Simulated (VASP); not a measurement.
Given:

```
Al3Sc
1.0
    4.10636     0.00000     0.00000
    0.00000     4.10636     0.00000
    0.00000     0.00000     4.10636
Sc Al
1 3
Direct
  0.00000   0.00000   0.00000
  0.00000   0.50000   0.50000
  0.50000   0.00000   0.50000
  0.50000   0.50000   0.00000
```

Level of theory: PBE GGA, VASP's PBE PAW potentials (set 64) (plane waves; VASP 6.6.1). Settings: 480 eV cut-off, 8×8×8 Γ-centred mesh, first-order Methfessel-Paxton smearing of 0.10 eV, potentials Sc_sv Al.

Each row applies one change to this cell, which was relaxed at other settings and keeps the small stress of the first row; at a fixed cut-off the stress holds a Pulay part, so it need not integrate to ΔE exactly. Stress is in GPa, positive when the cell is compressed.

| change | ΔE (meV/atom) | σxx | σyy | σzz | largest shear component, with its sign (GPa) | largest force (eV/Å) |
|---|---|---|---|---|---|---|
| none | 0.0 | 0.00 | 0.00 | 0.00 | 0.00 | 0.000 |
| atom 1 (Sc) moved by 0.050 Å along z | 2.9 | 0.06 | 0.06 | 0.07 | 0.00 | 0.469 |
| isotropic strain of -0.5 % | 1.1 | 1.32 | 1.32 | 1.32 | 0.00 | 0.000 |
| atom 2 (Al) moved by -0.050 Å along z | 1.9 | 0.03 | 0.05 | 0.05 | 0.00 | 0.306 |
| atom 1 (Sc) moved by -0.200 Å along x | 46.9 | 1.10 | 0.95 | 0.95 | 0.00 | 1.881 |
| isotropic strain of +1.0 % | 4.0 | -2.40 | -2.40 | -2.40 | 0.00 | 0.000 |
| uniaxial strain of +3.0 % along y | 7.9 | -1.07 | -4.90 | -1.07 | 0.00 | 0.000 |
| biaxial strain of -1.5 % in the xz plane | 5.5 | 3.53 | 1.29 | 3.53 | 0.00 | 0.000 |

Failed runs are left out, and for metals the shear rows, which the mesh's noise covers.

The compound is Al3Sc in the L1_2 structure.
